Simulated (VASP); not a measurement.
# NiCl2 (Fm-3m) in VASP: single point with PBE

Aim: the single point of NiCl2 with PBE.

Everything below comes from runs of VASP 6.6.1. Logs are shortened: lines on timing, memory, paths and dates and some standing lists are left out, and cuts for length are marked.

### Step 1. The cell of the first run

It takes space group Fm-3m (No. 225, cubic). The conventional cell has a = 6.109 Å, b = 6.109 Å, c = 6.109 Å, α = 90.00°, β = 90.00°, γ = 90.00°. Within 3.5 Å of Ni (site symmetry m-3m) lie 8 Cl at 2.65 Å. Within 3.5 Å of Cl (site symmetry -43m) lie 4 Ni at 2.65 Å and 6 Cl at 3.05 Å.

The cell was generated, and may not be a known phase.

### Step 2. Single point, PBE, collinear spin, ferromagnetic start

File INCAR:

```
  PREC = Accurate
  ENCUT = 520
  EDIFF = 1E-7
  ISMEAR = 0
  SIGMA = 0.1
  LREAL = F
  LASPH = T
  NELM = 150
  ALGO = Normal
  ISIF = 2
  LWAVE = F
  LCHARG = F
  ISPIN = 2
  MAGMOM = 1.57 0.3 0.3
  LORBIT = 11
  LMAXMIX = 4
  GGA = PE
  NBANDS = 23
```

File KPOINTS:

```
regular mesh
0
Gamma
  14 14 14
```

File POSCAR:

```
NiCl2
1.0
    0.0000000000      3.0547411176      3.0547411176
    3.0547411176      0.0000000000      3.0547411176
    3.0547411176      3.0547411176      0.0000000000
Ni Cl
1 2
Direct
    0.5000000000      0.5000000000      0.5000000000
    0.2500000000      0.2500000000      0.2500000000
    0.7500000000      0.7500000000      0.7500000000
```

Potentials or basis: VASP PAW PBE potentials, release 64 (Ni, Cl).

Started as:

```bash
$ cat potpaw_PBE.64/Ni/POTCAR potpaw_PBE.64/Cl/POTCAR > POTCAR
$ mpirun -np 1 vasp_std > vasp.out
```

OUTCAR:

```text
PREC = Accurate
   ENCUT = 520
   EDIFF = 1E-7
   ISMEAR = 0
   LREAL = F
   LASPH = T
   NELM = 150
   ISIF = 2
   ISPIN = 2
   LORBIT = 11
   GGA = PE

 ion  position               nearest neighbor table
   1  0.500  0.500  0.500-   2 2.65   2 2.65   2 2.65   2 2.65   3 2.65   3 2.65   3 2.65   3 2.65

   2  0.250  0.250  0.250-   1 2.65   1 2.65   1 2.65   1 2.65
   3  0.750  0.750  0.750-   1 2.65   1 2.65   1 2.65   1 2.65

  LATTYP: Found a face centered cubic cell.
 ALAT       =     6.1094822352

  Lattice vectors:

 A1 = (   0.0000000000,   3.0547411176,   3.0547411176)
 A2 = (   3.0547411176,   0.0000000000,   3.0547411176)
 A3 = (   3.0547411176,   3.0547411176,   0.0000000000)

Analysis of symmetry for initial positions (statically):
=====================================================================
 Subroutine PRICEL returns:
 Original cell was already a primitive cell.

 Routine SETGRP: Setting up the symmetry group for a
 face centered cubic supercell.

 Subroutine GETGRP returns: Found 48 space group operations
 (whereof 48 operations were pure point group operations)
 out of a pool of 48 trial point group operations.

The static configuration has the point symmetry O_h .

Analysis of symmetry for dynamics (positions and initial velocities):
=====================================================================
 Subroutine PRICEL returns:
 Original cell was already a primitive cell.

 Routine SETGRP: Setting up the symmetry group for a
 face centered cubic supercell.

 Subroutine GETGRP returns: Found 48 space group operations
 (whereof 48 operations were pure point group operations)
 out of a pool of 48 trial point group operations.

The dynamic configuration has the point symmetry O_h .

Analysis of structural, dynamic, and magnetic symmetry:
=====================================================================
 Subroutine PRICEL returns:
 Original cell was already a primitive cell.

 Routine SETGRP: Setting up the symmetry group for a
 face centered cubic supercell.

 Subroutine GETGRP returns: Found 48 space group operations
 (whereof 48 operations were pure point group operations)
 out of a pool of 48 trial point group operations.

The overall configuration has the point symmetry O_h .

 Subroutine INISYM returns: Found 48 space group operations
 (whereof 48 operations are pure point group operations),
 and found     1 'primitive' translations

----------------------------------------------------------------------------------------

                                     Primitive cell

  volume of cell :      57.0103

  direct lattice vectors                    reciprocal lattice vectors
     0.000000000  3.054741118  3.054741118    -0.163679991  0.163679991  0.163679991
     3.054741118  0.000000000  3.054741118     0.163679991 -0.163679991  0.163679991
     3.054741118  3.054741118  0.000000000     0.163679991  0.163679991 -0.163679991

  length of vectors
     4.320056318  4.320056318  4.320056318     0.283502061  0.283502061  0.283502061

  position of ions in fractional coordinates (direct lattice)
     0.500000000  0.500000000  0.500000000
     0.250000000  0.250000000  0.250000000
     0.750000000  0.750000000  0.750000000

  ion indices of the primitive-cell ions
   primitive index   ion index
                 1           1
                 2           2
                 3           3

----------------------------------------------------------------------------------------

 KPOINTS: regular mesh

Automatic generation of k-mesh.
 Grid dimensions read from file:
 generate k-points for:   14   14   14

 Generating k-lattice:

  Cartesian coordinates                     Fractional coordinates (reciprocal lattice)
    -0.011691428  0.011691428  0.011691428     0.071428571  0.000000000  0.000000000
     0.011691428 -0.011691428  0.011691428     0.000000000  0.071428571  0.000000000
     0.011691428  0.011691428 -0.011691428     0.000000000  0.000000000  0.071428571

  Length of vectors
     0.020250147  0.020250147  0.020250147

  Shift w.r.t. Gamma in fractional coordinates (k-lattice)
     0.000000000  0.000000000  0.000000000

 Subroutine IBZKPT returns following result:
 ===========================================

 Found    104 irreducible k-points:

 Following reciprocal coordinates:
            Coordinates               Weight
  0.000000  0.000000  0.000000      1.000000
  0.071429  0.000000  0.000000      8.000000
  0.142857  0.000000  0.000000      8.000000
  0.214286  0.000000  0.000000      8.000000
  0.285714  0.000000  0.000000      8.000000
  0.357143  0.000000  0.000000      8.000000
[... 16 lines left out ...]
  0.214286  0.142857  0.000000     24.000000
  0.285714  0.142857  0.000000     24.000000
 [... further k-points ...]
   k-points           NKPTS =    104   k-points in BZ     NKDIM =    104   number of bands    NBANDS=     23
   number of dos      NEDOS =    301   number of ions     NIONS =      3
   total plane-waves  NPLWV =  32768
   dimension x,y,z NGX =    32 NGY =   32 NGZ =   32
   dimension x,y,z NGXF=    64 NGYF=   64 NGZF=   64
   ions per type =               1   2
   NGX,Y,Z   is equivalent  to a cutoff of  12.31, 12.31, 12.31 a.u.
   NGXF,Y,Z  is equivalent  to a cutoff of  24.63, 24.63, 24.63 a.u.
 SYSTEM =  unknown system
   PREC   = accura    normal or accurate (medium, high low for compatibility)
   ISTART =      0    job   : 0-new  1-cont  2-samecut
   ICHARG =      2    charge: 1-file 2-atom 10-const
   ISPIN  =      2    spin polarized calculation?
   LNONCOLLINEAR =      F non collinear calculations
   LSORBIT =      F    spin-orbit coupling
   LASPH  =      T    aspherical Exc in radial PAW
   ENCUT  =  520.0 eV  38.22 Ry    6.18 a.u.   8.03  8.03  8.03*2*pi/ulx,y,z
   NELM   =    150;   NELMIN=  2; NELMDL= -5     # of ELM steps
   EDIFF  = 0.1E-06   stopping-criterion for ELM
   LREAL  =      F    real-space projection
   EDIFFG = 0.1E-05   stopping-criterion for IOM
   NSW    =      0    number of steps for IOM
   IBRION =     -1    ionic relax: 0-MD 1-quasi-New 2-CG
   NFREE  =      0    steps in history (QN), initial steepest desc. (CG)
   ISIF   =      2    stress and relaxation
   ISYM   =      2    0-nonsym 1-usesym 2-fastsym
   POTIM  = 0.5000    time-step for ionic-motion
   TEBEG  =    0.0;   TEEND  =   0.0 temperature during run
   PSTRESS=    0.0 pullay stress
   NELECT =      24.0000    total number of electrons
   NUPDOWN=      -1.0000    fix difference up-down
   EMIN   =  10.00;   EMAX   =-10.00  energy-range for DOS
   EFERMI =   0.00;   METHOD = LEGACY
   ISMEAR =     0;   SIGMA  =   0.10  broadening in eV -4-tet -1-fermi 0-gaus
   EFERMI_NEDOS =   21; number of points for ismear=-14 and -15
   IALGO  =     38    algorithm
   IMIX   =      4    mixing-type and parameters
     AMIX     =   0.40;   BMIX     =  1.00
     AMIX_MAG =   1.60;   BMIX_MAG =  1.00
  volume/ion in A,a.u.               =      19.00       128.24
  Fermi-wavevector in a.u.,A,eV,Ry     =   1.226952  2.318603 20.482356  1.505411
  Thomas-Fermi vector in A             =   2.361933
   LORBIT       =     11    0 simple, 1 ext, 2 COOP (PROOUT), +10 PAW based schemes
   GGA     = PE    functional components
   LHFCALC =     F    Hartree Fock is set to
   AEXX    =    0.0000 exact exchange contribution
   IVDW    =     0    specifies the selected vdW correction
   LEPSILON=     F    determine dielectric tensor
   LRPA    =     F    only Hartree local field effects (RPA)
 spin polarized calculation
 Gauss-broadening in eV      SIGMA  =   0.10
  energy-cutoff  :      520.00
  volume of cell :       57.01
 maximum number of plane-waves:      1572
   NGX = 17   NGY = 17   NGZ = 17

 number of electron      23.9999990 magnetization       2.0000671

 Free energy of the ion-electron system (eV)
  ---------------------------------------------------
  ext. energy  EPLUGINS =         0.00000000
  ---------------------------------------------------
  free energy    TOTEN  =        -9.29160350 eV

  energy without entropy =       -9.28064314  energy(sigma->0) =       -9.28612332

 E-fermi :   3.9710     XC(G=0):  -9.8229

 val. band max:        3.9676426832   @ k =   0.5000   0.3571   0.1429
 cond. band min:       3.9728511203   @ k =   0.2857   0.1429   0.0714
 fundamental gap:      0.0052084371
 Fermi energy:         3.9710342873

 spin component 1

 k-point     1 :       0.0000    0.0000    0.0000
  band No.  band energies     occupation
      1     -12.3411      1.00000
      2     -10.0186      1.00000
      3      -0.9368      1.00000
      4      -0.9368      1.00000
      5      -0.9368      1.00000
      6       1.8777      1.00000
[... 15 lines left out ...]
     22      21.6499      0.00000
     23      21.6499      0.00000
[... 575 lines left out ...]
      1     -11.9628      1.00000
      2     -10.4110      1.00000
      3      -0.8881      1.00000
      4      -0.8880      1.00000
      5      -0.1394      1.00000
      6       0.0772      1.00000
[... 15 lines left out ...]
     22      18.1823      0.00000
     23      19.4017      0.00000

 [... further k-points ...]

 spin component 2

 k-point     1 :       0.0000    0.0000    0.0000
  band No.  band energies     occupation
      1     -12.0452      1.00000
      2      -9.6687      1.00000
      3      -0.4083      1.00000
      4      -0.4083      1.00000
      5      -0.4083      1.00000
      6       2.4079      1.00000
[... 15 lines left out ...]
     22      21.9469      0.00000
     23      21.9470      0.00000
[... 575 lines left out ...]
      1     -11.6589      1.00000
      2     -10.0687      1.00000
      3      -0.4818      1.00000
      4      -0.4580      1.00000
      5       0.1556      1.00000
      6       0.6855      1.00000
[... 15 lines left out ...]
     22      18.3975      0.00000
     23      19.6347      0.00000

 [... further k-points ...]
[... 5 lines left out ...]
  --------------------------------------------------------------------------------------
  -------------------------------------------------------------------------------------
  Total       -0.0283506     -0.0283506     -0.0283506      0.0000000     -0.0000000      0.0000000
  in kB       -0.7967447     -0.7967447     -0.7967447      0.0000000     -0.0000000      0.0000000
  external PRESSURE =      -0.7967447 kB  Pullay stress =       0.0000000 kB

 VOLUME and BASIS-vectors are now :
 -----------------------------------------------------------------------------
  energy-cutoff  :      520.00
  volume of cell :       57.01
      direct lattice vectors                 reciprocal lattice vectors
     0.000000000  3.054741118  3.054741118    -0.163679991  0.163679991  0.163679991
     3.054741118  0.000000000  3.054741118     0.163679991 -0.163679991  0.163679991
     3.054741118  3.054741118  0.000000000     0.163679991  0.163679991 -0.163679991

 POSITION                                       TOTAL-FORCE (eV/Angst)
 -----------------------------------------------------------------------------------
      3.05474      3.05474      3.05474        -0.000000      0.000000     -0.000000
      1.52737      1.52737      1.52737        -0.000000     -0.000000     -0.000000
      4.58211      4.58211      4.58211         0.000000      0.000000      0.000000
 -----------------------------------------------------------------------------------
    total drift:                               -0.000000     -0.000000      0.000000

  FREE ENERGIE OF THE ION-ELECTRON SYSTEM (eV)
  ---------------------------------------------------
  free  energy   TOTEN  =        -9.2916034950 eV

  energy  without entropy=       -9.2806431389  energy(sigma->0) =       -9.28612332

 total charge

# of ion       s       p       d       tot
------------------------------------------
    1        0.238   0.218   8.204   8.661
    2        1.620   3.453   0.000   5.072
    3        1.620   3.453   0.000   5.072
--------------------------------------------------
tot          3.478   7.123   8.204  18.805

 magnetization (x)

# of ion       s       p       d       tot
------------------------------------------
    1       -0.002  -0.003   1.402   1.397
    2        0.006   0.255   0.000   0.261
    3        0.006   0.255   0.000   0.261
--------------------------------------------------
tot          0.010   0.507   1.402   1.920
```

It took 1.7 min on 1 thread of Intel Xeon 6975P-C (Granite Rapids), shared host; peak memory 0.33 GiB.

Results:

```yaml
Free_energy: -9.2916 eV
Pressure: -0.1 GPa
Band_gap_on_the_k_mesh: zero (filled and empty bands overlap)
Net_moment: 2.00 μB per cell
Site_moments: Ni +1.40; Cl +0.26 μB
Valence_electrons_inside_the_program's_atomic_spheres: Ni 8.66; Cl 5.07
```

Levels at points of the mesh, in eV from the Fermi level:
Spin up:
```csv
k point,band 10,band 11,band 12,band 13,band 14,band 15,band 16,band 17
"(0.00, 0.00, 0.00)",-1.86,-1.34,-1.34,-1.34,2.56,5.37,5.37,5.37
"(0.50, 0.00, 0.00)",-2.17,-2.17,-1.13,-1.13,4.76,7.79,8.28,8.28
"(0.50, 0.50, 0.00)",-1.99,-0.84,-0.56,-0.56,3.12,6.90,9.19,9.78
```
Spin down:
| k point | band 8 | band 9 | band 10 | band 11 | band 12 | band 13 | band 14 | band 15 |
| --- | --- | --- | --- | --- | --- | --- | --- | --- |
| (0.00, 0.00, 0.00) | -1.56 | -1.29 | -1.29 | 0.29 | 0.29 | 0.29 | 2.80 | 5.48 |
| (0.50, 0.00, 0.00) | -3.18 | -1.16 | -1.16 | -0.54 | 0.23 | 0.23 | 5.10 | 7.92 |
| (0.50, 0.50, 0.00) | -1.23 | -1.16 | -0.54 | -0.50 | 0.43 | 0.43 | 3.41 | 7.03 |

Caveat: a cell with one magnetic atom can't hold antiferromagnetic order, which such compounds often take; semilocal functionals often make such compounds metallic where correlation or magnetic order opens a gap, which also shifts bond lengths. With open d or f shells a metallic result of PBE can be an artefact of self-interaction; +U or a hybrid may open a gap.
